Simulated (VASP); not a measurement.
```
Tm
1.0
    1.78412    -3.14529     0.00000
    1.78412     3.14529     0.00000
    0.00000     0.00000     5.43156
Tm
2
Direct
  0.33333   0.66667   0.25000
  0.69202   0.35868   0.75000
```

The base run (VASP): PBE GGA, plane waves, VASP's PBE PAW potentials (set 64). Settings: 400 eV cut-off, 11×11×6 Γ-centred mesh, first-order Methfessel-Paxton smearing of 0.10 eV, potentials Tm_3.

The 4f electrons are frozen in the core of the lanthanide potential, so the 4f levels and their magnetism are missing.

One setting is varied; ΔE counts from the base run. The base run took about 50 core-seconds. Times come from single runs on busy shared machines, so they are rough: good to a factor of about 2.

| setting | cost over the base run | electronic steps | ΔE (meV/atom) |
|---|---|---|---|
| AMIX = 0.6, BMIX = 0.0001, IMIX = 4 | within a factor of 2 | 10 | 0.0 |
| base run | reference | 11 | 0.0 |
| AMIX = 1.0, BMIX = 0.0001, IMIX = 4 | within a factor of 2 | 12 | 0.0 |
| AMIX = 0.6, BMIX = 1.0, IMIX = 1 | within a factor of 2 | 13 | 0.0 |
| AMIX = 0.6, BMIX = 3.0, IMIX = 1 | within a factor of 2 | 20 | 0.0 |
| AMIX = 0.05, BMIX = 0.0001, IMIX = 1 | about 7 times | 94 | 0.0 |

Left out are runs that failed, have no time on record or changed the cell.

The compound is Tm in the hcp structure. The cell was not relaxed at this level, it is distorted from the ideal structure.
